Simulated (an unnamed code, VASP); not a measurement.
## Cross-check of TeWSe between VASP and the unnamed code

Wanted: the spread between two codes on one cell, functional and k mesh. Of the first pair: The structure shown is the end of the unnamed-code relaxation below.

Program: the unnamed code. Level of theory: plane waves, with VASP 6.6.1 beside it; PBEsol. Results are calculated unless marked as measured.

## 1. Set-up

The cell holds 3 atoms: 1 W, 1 Se and 1 Te. Its edges and angles: a = 3.381 Å, b = 3.381 Å, c = 30.400 Å, α = 90.0°, β = 90.0°, γ = 120.0°. Vacuum lies along c.

As a file:

```cif
data_structure
_symmetry_space_group_name_H-M 'P 1'
_symmetry_Int_Tables_number 1
_cell_length_a 3.3813
_cell_length_b 3.3813
_cell_length_c 30.4000
_cell_angle_alpha 90.000
_cell_angle_beta 90.000
_cell_angle_gamma 120.000
_cell_volume 301.01
loop_
_atom_site_label
_atom_site_type_symbol
_atom_site_fract_x
_atom_site_fract_y
_atom_site_fract_z
_atom_site_occupancy
W1 W 0.33333 0.66667 0.33059 1
Se2 Se 0.66667 0.33333 0.38384 1
Te3 Te 0.66667 0.33333 0.26913 1
```

## 2. The unnamed code: relaxation, PBEsol

The unnamed code runs on its PAW soft_1 files.

This run makes the geometry at which the two programs are then compared.

input.yaml reads:

```yaml
crystal:
  lattice:
    - [3.3813300381, 0.0, 0.0]
    - [-1.690665019, 2.9283177116, 0.0]
    - [0.0, 0.0, 30.4]
  atoms:
    - { symbol: W, position: [0.3333333333, 0.6666666667, 0.3305881392] }
    - { symbol: Se, position: [0.6666666667, 0.3333333333, 0.3838372219] }
    - { symbol: Te, position: [0.6666666667, 0.3333333333, 0.2691272704] }
  periodic: [true, true, false]
kpoints:
  mp_grid: { grid: [9, 9, 1] }
hamiltonian:
  xc: pbesol
  pseudopotentials: { kind: paw, paw: { folder: soft_1 }, xc_functional: pbe }
scf:
  occupations: { method: fixed }
output:
  forces: true
  stress: true
  eigenvalues: true
  write_density: true
  write_potential: true
  elf: true
  volumetric_format: npy
relax:
  adjacent_minimum: "off"
  f_tol: 0.001
  max_steps: 60
  cell: { stress_2d_tol: 0.002 }
```

Run with:

```
dft run input.yaml --threads 4 --pin off --max-ram 16384MiB --backend cpu --events-out ev --progress --plain --runs-dir out
```

Numbers of over 12 decimals in the logs are rounded to 6 here.

The log of the run:

```text
Engine: dft, aarch64-unknown-linux-gnu
Pseudopotentials: kind: paw
Pseudopotential: W, paw, valence charge 14, recommended cutoff 420 eV (normal), soft_1/W.paw
Pseudopotential: Se, paw, valence charge 16, recommended cutoff 420 eV (normal), soft_1/Se.paw
Pseudopotential: Te, paw, valence charge 16, recommended cutoff 420 eV (normal), soft_1/Te.paw
Functional definition: PBEsol
  exchange = pbesol_x
  correlation = pbesol_c
Crystal: 3 atoms, lattice volume = 301.009 Å³
Basis set: ecut = 420 eV, 5921 PW (Γ), exchange–correlation on 48×48×432 points (8 copies of the dense FFT grid, shifted against one another)
Bands: 28, of which v1, the nominal top of the filled ones, is band 23 counted from 1 (22 counted from 0)
Symmetry: 6 space group operations
Space group: P3m1 (ITA 156), of the structure as read, at distance tolerance 6.7e-5 Å
k-points: 12 of 81 (time reversal used)
Non-local potential: W, projectors of the file, l = 0: 3, l = 1: 2, l = 2: 2, l = 3: 1
Non-local potential: Se, projectors of the file, l = 0: 2, l = 1: 2, l = 2: 3, l = 3: 1
Non-local potential: Te, projectors of the file, l = 0: 2, l = 1: 2, l = 2: 2, l = 3: 1
PAW form: soft (Blöchl's): semilocal exchange-correlation on the pseudo side does not see the compensation charge
PAW frozen core: W, regenerated for the run's functional, and the local potential with it (the file was generated under x = pbe(κ = 0.804, μ = 0.219515), c = pbe(β = 0.066725))
PAW frozen core: Se, regenerated for the run's functional, and the local potential with it (the file was generated under x = pbe(κ = 0.804, μ = 0.219515), c = pbe(β = 0.066725))
PAW frozen core: Te, regenerated for the run's functional, and the local potential with it (the file was generated under x = pbe(κ = 0.804, μ = 0.219515), c = pbe(β = 0.066725))
PAW one-centre angular grid: W, 590 points (default); XC on 64 Gauss nodes
PAW one-centre angular grid: Se, 590 points (default); XC on 64 Gauss nodes
PAW one-centre angular grid: Te, 590 points (default); XC on 64 Gauss nodes
Initial density: superposition of atomic densities (neutral atoms: chi_scale 0, normalization atom)
Initial wavefunctions: pseudopotential atomic-orbital guess
Functional: x = pbesol(κ = 0.804, μ = 0.123457), c = pbesol(β = 0.046)
SCF iter   1: F=—  HF=-22584.727941 eV  |F-HF|=—  |Δ(HF+E_count)|=         —  Δρ=1.49e-2  dr2=2.50e0  ethr=3.10e-3  ⟨swp⟩=7.3  Hψ=1675  notcnv=0  defer=35
preconditioner: auto → Resta (q_TF=auto, 1.995 Å⁻¹)  ε∞=2.2  [insulator: Δε(μ)=1.304 eV  Ē_g=8.464 eV  n_scr=18 (ndim 8)  ℏωp=9.1 eV  f_vac=0.750  ε∞_Penn≈2.2  vacuum switching on, ρ_ref=5.2e-3 e/Å³]
SCF iter   2: F=—  HF=-22584.688814 eV  |F-HF|=—  |Δ(HF+E_count)|=   3.91e-2  Δρ=1.37e-2  dr2=4.23e0  ethr=3.10e-3  ⟨swp⟩=5.6  Hψ=846  notcnv=0  defer=31
SCF iter   3: F=—  HF=-22584.339097 eV  |F-HF|=—  |Δ(HF+E_count)|=   3.50e-1  Δρ=6.79e-3  dr2=5.00e-1  ethr=3.10e-3  ⟨swp⟩=4.6  Hψ=709  notcnv=0  defer=34
SCF iter   4: F=—  HF=-22584.290695 eV  |F-HF|=—  |Δ(HF+E_count)|=   4.84e-2  Δρ=3.39e-3  dr2=1.06e-1  ethr=1.09e-3  ⟨swp⟩=3.4  Hψ=542  notcnv=0  defer=35
SCF iter   5: F=—  HF=-22584.276447 eV  |F-HF|=—  |Δ(HF+E_count)|=   1.42e-2  Δρ=1.33e-3  dr2=3.76e-3  ethr=2.31e-4  ⟨swp⟩=3.5  Hψ=572  notcnv=0  defer=36
SCF iter   6: F=—  HF=-22584.276614 eV  |F-HF|=—  |Δ(HF+E_count)|=   1.66e-4  Δρ=4.38e-4  dr2=6.00e-4  ethr=8.18e-6  ⟨swp⟩=3.8  Hψ=774  notcnv=0  defer=36
SCF iter   7: F=—  HF=-22584.276746 eV  |F-HF|=—  |Δ(HF+E_count)|=   1.33e-4  Δρ=1.21e-4  dr2=4.47e-5  ethr=1.30e-6  ⟨swp⟩=3.2  Hψ=570  notcnv=0  defer=36
SCF iter   8: F=—  HF=-22584.276767 eV  |F-HF|=—  |Δ(HF+E_count)|=   2.04e-5  Δρ=3.23e-5  dr2=3.80e-6  ethr=9.72e-8  ⟨swp⟩=3.3  Hψ=641  notcnv=0  defer=36
SCF iter   9: F=—  HF=-22584.276771 eV  |F-HF|=—  |Δ(HF+E_count)|=   4.18e-6  Δρ=6.62e-6  dr2=1.59e-7  ethr=8.26e-9  ⟨swp⟩=3.2  Hψ=596  notcnv=0  defer=36
SCF iter  10: F=-22584.276771 eV  HF=-22584.276771 eV  |F-HF|=3.95e-9  |Δ(HF+E_count)|=   1.81e-7  Δρ=1.96e-6  dr2=1.95e-8  ethr=2.17e-10  ⟨swp⟩=32.4  Hψ=4644  notcnv=0
SCF 1 converged in 10 iterations: F = -22584.276771 eV  dr2 = 1.95e-8
  greatest PAW one-centre occupation: 1.000 electrons in one spin orbital (limit 2), on the Se atom at site 1 (counted from 0), in its partial waves of l = 2
relax step   1: F+E_penalty+E_count = -22584.27677094 eV  Δ(F+E_penalty+E_count) = +0.000e0 eV  max|allowed force component| = 6.153e-4 eV/Å  Δτ_max = 0.0000 Å  P = +0.001 N/m  Ω = 301.009 Å³  fix = [c, alpha, beta]  reactions: c +0.000 N/m  (10 SCF iters, dr2 threshold 1.00e-7 eV, accepted)
Initial density: handed on by an earlier stage of this run
Initial wavefunctions: pseudopotential atomic-orbital guess (no wavefunctions were taken with the density)
iter 1 solved again at ethr=1.20e-7 eV; its pass at ethr=3.10e-3 eV (dr2=5.50e-5 eV) is discarded
SCF iter   1: F=—  HF=-22584.276778 eV  |F-HF|=—  |Δ(HF+E_count)|=         —  Δρ=2.03e-6  dr2=1.93e-8  ethr=1.20e-7  ⟨swp⟩=7.2  Hψ=3166  notcnv=0  defer=36
eigensolver tolerance schedule: the retry pair's looser diagonalisation over-reported the residual by 2855.08 of it (diagonalisation noise at 0.12 of the residual, at the tolerance the schedule requests for it); recorded, not acted on — ethr = c·dr2/N_el stays at c = 1.0e-1
preconditioner: auto → Resta (q_TF=auto, 1.995 Å⁻¹)  ε∞=2.2  [insulator: Δε(μ)=1.499 eV  Ē_g=8.260 eV  n_scr=18 (ndim 8)  ℏωp=9.1 eV  f_vac=0.756  ε∞_Penn≈2.2  vacuum switching on, ρ_ref=4.9e-3 e/Å³]
SCF iter   2: F=—  HF=-22584.276771 eV  |F-HF|=—  |Δ(HF+E_count)|=   6.87e-6  Δρ=9.65e-7  dr2=1.67e-8  ethr=4.19e-11  ⟨swp⟩=5.6  Hψ=1171  notcnv=0  defer=36
SCF iter   3: F=—  HF=-22584.276771 eV  |F-HF|=—  |Δ(HF+E_count)|=   5.25e-9  Δρ=9.05e-7  dr2=3.04e-8  ethr=3.64e-11  ⟨swp⟩=2.9  Hψ=447  notcnv=0  defer=36
SCF iter   4: F=—  HF=-22584.276771 eV  |F-HF|=—  |Δ(HF+E_count)|=  8.22e-10  Δρ=3.72e-7  dr2=9.72e-10  ethr=3.64e-11  ⟨swp⟩=2.8  Hψ=411  notcnv=0  defer=35
SCF iter   5: F=—  HF=-22584.276771 eV  |F-HF|=—  |Δ(HF+E_count)|=   2.92e-9  Δρ=2.43e-7  dr2=5.72e-10  ethr=2.11e-12  ⟨swp⟩=3.0  Hψ=517  notcnv=0  defer=35
SCF iter   6: F=—  HF=-22584.276771 eV  |F-HF|=—  |Δ(HF+E_count)|=   1.31e-9  Δρ=8.77e-8  dr2=5.74e-11  ethr=1.24e-12  ⟨swp⟩=3.0  Hψ=447  notcnv=0  defer=35
SCF iter   7: F=—  HF=-22584.276771 eV  |F-HF|=—  |Δ(HF+E_count)|=  5.86e-10  Δρ=3.54e-8  dr2=2.54e-12  ethr=1.25e-13 (applied; sched 1.00e-12)  ⟨swp⟩=3.0  Hψ=522  notcnv=0  defer=35
SCF iter   8: F=—  HF=-22584.276771 eV  |F-HF|=—  |Δ(HF+E_count)|=  2.55e-11  Δρ=8.05e-9  dr2=3.53e-13  ethr=5.52e-15 (applied; sched 1.00e-12)  ⟨swp⟩=3.2  Hψ=648  notcnv=0  defer=35
SCF iter   9: F=-22584.276771 eV  HF=-22584.276771 eV  |F-HF|=8.37e-11  |Δ(HF+E_count)|=  1.09e-11  Δρ=2.53e-9  dr2=2.87e-14  ethr=1.00e-12  ⟨swp⟩=23.8  Hψ=2802  notcnv=0
SCF 2 converged in 9 iterations: F = -22584.276771 eV  dr2 = 2.87e-14
relax step   2: F+E_penalty+E_count = -22584.27677095 eV  Δ(F+E_penalty+E_count) = -1.105e-8 eV  max|allowed force component| = 6.062e-4 eV/Å  Δτ_max = 0.0000 Å  P = +0.001 N/m  Ω = 301.009 Å³  fix = [c, alpha, beta]  reactions: c +0.000 N/m  stress off target by 1.13e-3 N/m on what of the cell is left free  SCF on the basis re-selected at this cell (its energy is not comparable with the rows above)  (9 SCF iters)
basis re-selected at this cell: Δ(F+E_penalty+E_count) = -1.105e-8 eV, ΔP = -0.000 N/m vs the last step (what re-selecting the basis moved, of the pressure what is left beyond the Pulay correction that the steps carried, after the strain that the cell walked since its last selection, with what the two solves' SCF thresholds leave and, on support functions, any second-order correction that the steps lacked; it is no m [...]
SCF converged after 9 iterations
Free energy (F): -22584.276771 eV
Harris-Foulkes:  -22584.276771 eV  (|F-HF|=8.37e-11)
Internal energy: -22584.276771 eV  (E = F + TS)
E sigma→0 (E₀):  -22584.276771 eV
Fermi energy:    -4.995225 eV
--- Per-component energies (eV) ---
  E_band       = -1533.268051
  E_kinetic    = 707.582713
  E_local      = -117402.783906  (includes V_loc(G=0)·N_el)
  E_nonlocal   = -305.800078
  E_hartree    = 58321.748081
  E_xc         = -472.531061
  E_vxc        = -424.125095  (∫ρ·V_xc dr)
  E_paw        = -15132.235465  (= ΣΔE_a)
  E_vpaw       = -751.637739  (= ΣTr[D̂ρ^β])
  E_aug_tail   = -0.000123  (compensation charges beyond the density's cutoff)
  E_ewald      = 51698.137948
  E_core_change = 1.605121  (= ΣΔE_core)
  E_smearing   = -0.000000  (= −TS)
  E_closure    = -0.000000  (closes the sum)
  Σ components = -22584.276771   (vs F -22584.276771, Δ=0.00e0)
--- Forces (eV/Å), atoms counted from 1 ---
  atom   1  W      0.00000000     0.00000000     0.00060618
  atom   2  Se     0.00000000     0.00000000    -0.00034442
  atom   3  Te     0.00000000    -0.00000000    -0.00026177
  max |Σ_I F_I| component: 9.34e-9 eV/Å
--- 2D stress c σ (N/m, compression-positive) ---
        0.001135       0.000000       0.000000
       -0.000000       0.001135       0.000000
        0.000000       0.000000       0.000000
  P = ½ c Tr σ = 0.0011 N/m
--- Band table (eV; the first three rows and the last of 12) ---
  k-point 0: bands = [... 19 lower, -7.1710, -5.7773, -5.7773, -5.2573, -1.9887 (-1.9887°), -1.9887 (-1.9887°), -1.1522, -1.1522, ... 1 higher]
  k-point 1: bands = [... 19 lower, -7.0702, -6.0116, -5.9850, -5.2701, -2.4288, -2.0638 (-2.0638°), -1.9537 (-1.9537°), -1.2673, ... 1 higher]
  k-point 2: bands = [... 19 lower, -7.0789, -6.4984, -6.1014, -5.6475, -3.1485, -2.3652, -2.2918, -1.0141, ... 1 higher]
  k-point 11: bands = [... 19 lower, -8.4133, -8.2951, -7.0513, -4.9952, -3.4963, -2.5619, -1.6163, -0.2105, ... 1 higher]
  ° read free of the cell's end (the report's vacuum.weakly_bound_levels)
--- Relaxed structure (1 steps of the walk, 1 accepted, 1 SCFs on fresh bases) ---
  F+E_penalty+E_count = -22584.27677095 eV   max|allowed force component| = 6.062e-4 eV/Å   (the final SCF, on the basis selected at the relaxed cell)
  cell:  # Å, volume = 301.0089 Å³
    - [3.381330, -2.8867519715933246e-11, 0.0]
    - [-1.690665, 2.928318, 0.0]
    - [0.0, 0.0, 30.4]
  atoms:
    - { symbol: W, position: [0.333333, 0.666667, 0.330588] }
    - { symbol: Se, position: [0.666667, 0.333333, 0.3838372219] }
    - { symbol: Te, position: [0.666667, 0.333333, 0.2691272704] }
```

Elapsed: 8.3 s, on 4 threads of Arm Neoverse V1, shared host; peak memory 0.63 GiB.

The column dr2 measures how far the density is from self-consistency, as an energy; F and HF (Harris–Foulkes) agree once it is small.

## 3. VASP: single point, PBEsol, relaxed cell, pair 1

The same cell, functional and mesh now go to VASP, with its own data sets.

Lines of VASP's logs that name or quote its potential files are left out.

INCAR reads:

```
SYSTEM = TeWSe
PREC = Accurate
ENCUT = 520
EDIFF = 1E-06
NELM = 120
ISMEAR = 0
SIGMA = 0.01
LREAL = .FALSE.
ALGO = Normal
GGA = PS
NBANDS = 15
LASPH = .TRUE.
LORBIT = 11
LWAVE = .FALSE.
LCHARG = .FALSE.
ISIF = 2
LDIPOL = .TRUE.
IDIPOL = 3
DIPOL = 0.5 0.5 0.328
LVHAR = .TRUE.
GGA_COMPAT = .FALSE.
EFERMI = MIDGAP
NELMDL = -8
KPAR = 2
```

POSCAR reads:

```
TeWSe
1.0
    3.3813300381      0.0000000000      0.0000000000
   -1.6906650190      2.9283177116      0.0000000000
    0.0000000000      0.0000000000     30.4000000000
W Se Te
1 1 1
Direct
    0.3333333333      0.6666666667      0.3305881392
    0.6666666667      0.3333333333      0.3838372219
    0.6666666667      0.3333333333      0.2691272704
```

KPOINTS reads:

```
Automatic mesh
0
Gamma
9 9 1
0 0 0
```

PAW data sets: W, Se and Te (PBE family, release 64).

Run with:

```
mpirun -np 2 vasp_std
```

The log of the run:

```text
[banner, memory and clock lines left out]
running    2 mpi-ranks, on    1 nodes
 distrk:  each k-point on    1 cores,    2 groups
 distr:  one band on    1 cores,    1 groups

 POSCAR found type information on POSCAR W SeTe
 POSCAR found :  3 types and       3 ions
|                                                                             |
|               ----> ADVICE to this user running VASP <----                  |
|                                                                             |
|     You enforced a specific xc type in the INCAR file but a different       |
|     [... a line on the potential file left out ...]
|     I HOPE YOU KNOW WHAT YOU ARE DOING!                                     |
|                                                                             |

 LDA part: xc-table for (Slater+PW92), standard interpolation
 POSCAR, INCAR and KPOINTS ok, starting setup
 FFT: planning ... GRIDC
 FFT: planning ... GRID_SOFT
 FFT: planning ... GRID
 WAVECAR not read
 entering main loop
       N       E                     dE             d eps       ncg     rms          rms(c)
DAV:   1     0.125628817874E+03    0.12563E+03   -0.53974E+03   360   0.830E+02
DAV:   2    -0.709223729142E+01   -0.13272E+03   -0.12273E+03   598   0.145E+02
DAV:   3    -0.226545351995E+02   -0.15562E+02   -0.15355E+02   507   0.626E+01
DAV:   4    -0.230276059301E+02   -0.37307E+00   -0.37090E+00   460   0.125E+01
DAV:   5    -0.230380644365E+02   -0.10459E-01   -0.10454E-01   573   0.187E+00
DAV:   6    -0.230381222076E+02   -0.57771E-04   -0.57770E-04   460   0.134E-01
DAV:   7    -0.230381244553E+02   -0.22477E-05   -0.22476E-05   580   0.219E-02
DAV:   8    -0.230381244788E+02   -0.23499E-07   -0.23608E-07   386   0.192E-03    0.217E+01
DAV:   9    -0.223232979034E+02    0.71483E+00   -0.18476E+00   543   0.935E+00    0.932E+00
DAV:  10    -0.221974697804E+02    0.12583E+00   -0.11292E+00   451   0.731E+00    0.444E+00
DAV:  11    -0.221121373742E+02    0.85332E-01   -0.19260E-01   444   0.357E+00    0.857E-01
DAV:  12    -0.221108048773E+02    0.13325E-02   -0.32784E-02   507   0.113E+00    0.424E-01
DAV:  13    -0.221096834671E+02    0.11214E-02   -0.35812E-03   486   0.412E-01    0.206E-01
DAV:  14    -0.221094091037E+02    0.27436E-03   -0.10172E-03   514   0.201E-01    0.715E-02
[...]
DAV:  21    -0.221100151614E+02   -0.28708E-04   -0.12626E-06   410   0.585E-03    0.446E-03
DAV:  22    -0.221100229694E+02   -0.78080E-05   -0.24843E-07   418   0.271E-03    0.156E-03
DAV:  23    -0.221100309682E+02   -0.79987E-05   -0.24217E-07   370   0.180E-03    0.224E-03
DAV:  24    -0.221100339498E+02   -0.29817E-05   -0.12202E-07   376   0.124E-03    0.936E-04
DAV:  25    -0.221100375031E+02   -0.35533E-05   -0.75790E-08   341   0.999E-04    0.959E-04
DAV:  26    -0.221100392120E+02   -0.17089E-05   -0.36966E-08   327   0.878E-04    0.286E-04
DAV:  27    -0.221100405142E+02   -0.13022E-05   -0.29653E-08   327   0.571E-04    0.740E-04
DAV:  28    -0.221100406803E+02   -0.16604E-06   -0.27048E-09   369   0.228E-04
   1 F= -.22110041E+02 E0= -.22110041E+02  d E =0.000000E+00
```

OUTCAR, selected parts (step 3):

```text
ion  position               nearest neighbor table
   1  0.333  0.667  0.331-   2 2.54   2 2.54   2 2.54   3 2.70   3 2.70   3 2.70
   2  0.667  0.333  0.384-   1 2.54   1 2.54   1 2.54
   3  0.667  0.333  0.269-   1 2.70   1 2.70   1 2.70

  LATTYP: Found a hexagonal cell.
 ALAT       =     3.3813300381
 C/A-ratio  =     8.9905450392

 Subroutine GETGRP returns: Found  6 space group operations
 (whereof  6 operations were pure point group operations)

The static configuration has the point symmetry C_3v.

 Found     12 irreducible k-points:

   k-points           NKPTS =     12   k-points in BZ     NKDIM =     12   number of bands    NBANDS=     15

   dimension x,y,z NGX =    28 NGY =   28 NGZ =  240
   dimension x,y,z NGXF=    56 NGYF=   56 NGZF=  480

   ENCUT  =  520.0 eV  38.22 Ry    6.18 a.u.   6.29  6.29 56.52*2*pi/ulx,y,z

   NELECT =      18.0000    total number of electrons

 k-points in reciprocal lattice and weights: Automatic mesh
   0.00000000  0.00000000  0.00000000       0.012
   0.11111111  0.00000000  0.00000000       0.074
   0.22222222  0.00000000  0.00000000       0.074
   0.33333333  0.00000000  0.00000000       0.074
   0.44444444  0.00000000  0.00000000       0.074
   0.11111111  0.11111111  0.00000000       0.074
   0.22222222  0.11111111  0.00000000       0.148
   0.33333333  0.11111111  0.00000000       0.148
   0.44444444  0.11111111  0.00000000       0.074
   0.22222222  0.22222222  0.00000000       0.074
   0.33333333  0.22222222  0.00000000       0.148
   0.33333333  0.33333333  0.00000000       0.025

 dipolmoment           0.000000      0.000000      0.037022 electrons x Angstroem

 average (electrostatic) potential at core
       1 -47.7261       2 -60.4403       3 -96.4860

 E-fermi :  -1.7834

 k-point     1 :       0.0000    0.0000    0.0000
  band No.  band energies     occupation
    ...
      5      -4.7002      2.00000
      6      -4.7002      2.00000
      7      -3.3150      2.00000
      8      -3.3150      2.00000
      9      -2.7904      2.00000
     10       0.4931      0.00000
     11       0.4931      0.00000
     12       1.3356      0.00000
     13       1.3356      0.00000
     14       1.4779      0.00000
    ...

 k-point     2 :       0.1111    0.0000    0.0000
  band No.  band energies     occupation
    ...
      5      -4.8031      2.00000
      6      -4.5975      2.00000
      7      -3.5446      2.00000
      8      -3.5231      2.00000
      9      -2.8013      2.00000
     10       0.0457      0.00000
     11       0.4158      0.00000
     12       0.5245      0.00000
     13       1.2165      0.00000
     14       1.8149      0.00000
    ...

 k-point     3 :       0.2222    0.0000    0.0000
  band No.  band energies     occupation
    ...
      5      -5.5211      2.00000
      6      -4.6033      2.00000
      7      -4.0215      2.00000
      8      -3.6391      2.00000
      9      -3.1782      2.00000
     10      -0.6788      0.00000
     11       0.1075      0.00000
     12       0.1712      0.00000
     13       1.4583      0.00000
     14       2.4049      0.00000
    ...

  Total       -0.1253822     -0.1253822     -0.1278156     -0.0000000      0.0000000     -0.0000000
  in kB       -0.6673707     -0.6673707     -0.6803227     -0.0000000      0.0000000     -0.0000000
  external PRESSURE =      -0.6716880 kB  Pullay stress =       0.0000000 kB

  energy-cutoff  :      520.00
  volume of cell :      301.01
      direct lattice vectors                 reciprocal lattice vectors
     3.381330038  0.000000000  0.000000000     0.295741613  0.170746500  0.000000000
    -1.690665019  2.928317712  0.000000000     0.000000000  0.341493000  0.000000000
     0.000000000  0.000000000 30.400000000     0.000000000  0.000000000  0.032894737

 POSITION                                       TOTAL-FORCE (eV/Angst)
 -----------------------------------------------------------------------------------
     -0.00000      1.95221     10.04988        -0.000000     -0.000000     -0.014933
      1.69067      0.97611     11.66865         0.000000     -0.000000     -0.025744
      1.69067      0.97611      8.18147        -0.000000      0.000000      0.040677
 -----------------------------------------------------------------------------------
    total drift:                                0.000000     -0.000000     -0.000069

  FREE ENERGIE OF THE ION-ELECTRON SYSTEM (eV)
  ---------------------------------------------------
  free  energy   TOTEN  =       -22.1100406803 eV

  energy  without entropy=      -22.1100406803  energy(sigma->0) =      -22.11004068

 vacuum level on the upper side and lower side of the slab         2.816         2.140

 total charge
# of ion       s       p       d       tot
------------------------------------------
    1        0.522   0.577   4.208   5.308
    2        1.472   2.336   0.067   3.876
    3        1.383   2.014   0.075   3.472
--------------------------------------------------
tot          3.377   4.927   4.351  12.655

[... 3 further parts left out ...]
```

This run has no spin polarisation, so a moment on W, if there is one, isn't seen. The data set W keeps the semicore shell frozen, which is cheaper and a little less accurate.

(Continued in part 2 of 2.)

[Lines on the potential files, build, host, timing and source positions are cut from VASP's logs without a mark.]

[Logs are printed without paths, hosts, clocks, repeated set-up lines and the standing remarks that a program may print on its own settings, such as how far it seeks lower states.]

[Hosts, paths, dates, database ids (printed as entryN), source tags and the programs' standing remarks are cut or masked in the printed files.]

[VASP runs that did not converge can be left out without a line of their own.]
